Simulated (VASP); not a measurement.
```
Cr3ZnC
1.0
    3.99416     0.00000     0.00000
    0.00000     3.99416     0.00000
    0.00000     0.00000     3.99416
Zn C Cr
1 1 3
Direct
  0.00000   0.00000   0.00000
  0.50000   0.50000   0.50000
  0.00000   0.50000   0.50000
  0.50000   0.50000   0.00000
  0.50000   0.00000   0.50000
```
Starting moments (μB, in the order of the record's atoms Zn C Cr Cr Cr): 0.0 0.0 3.0 3.0 3.0.

The base run (VASP): PBE GGA, plane waves, VASP's PBE PAW potentials (set 64). Settings: 520 eV cut-off, 5×5×5 Γ-centred mesh, Gaussian smearing of 0.050 eV, potentials Zn C Cr_pv.

The base run took about 30 core-seconds. The timings are rough (shared machines, no repeats); factors under 2 mean little.

Pressures at a finite cut-off, here 520 eV, hold a Pulay part, which wasn't tested here. All runs started ferromagnetic, and no other order was tried. Their final moments were not compared, and rows may have ended in different magnetic states. Pressure differences therefore need not come from the functional alone: PW91 and PBE usually give similar pressures for the same state, so their wide gap here suggests a change of moment.

| setting | cost over the base run | electronic steps | pressure (GPa) |
|---|---|---|---|
| GGA = RP | within a factor of 2 | 15 | -3.81 |
| base run | reference | 17 | -7.94 |
| IVDW = 13 | within a factor of 2 | 17 | -12.04 |
| IVDW = 11 | within a factor of 2 | 17 | -11.06 |
| GGA = 91 | within a factor of 2 | 15 | -14.98 |
| GGA removed, LMIXTAU = .TRUE., METAGGA = SCAN | about 5 times | 26 | -6.21 |
| AGGAC = 0.0, GGA = BO, LUSE_VDW = .TRUE., PARAM1 = 0.1833333333, PARAM2 = 0.22 | about 7 times | 68 | -14.36 |

Left out are runs that failed, have no time on record or changed the cell.

The structure was generated: ZnCr3C was put into the cubic-perovskite type (Pm-3m), which need not be its known phase. The cell was not relaxed at this level.
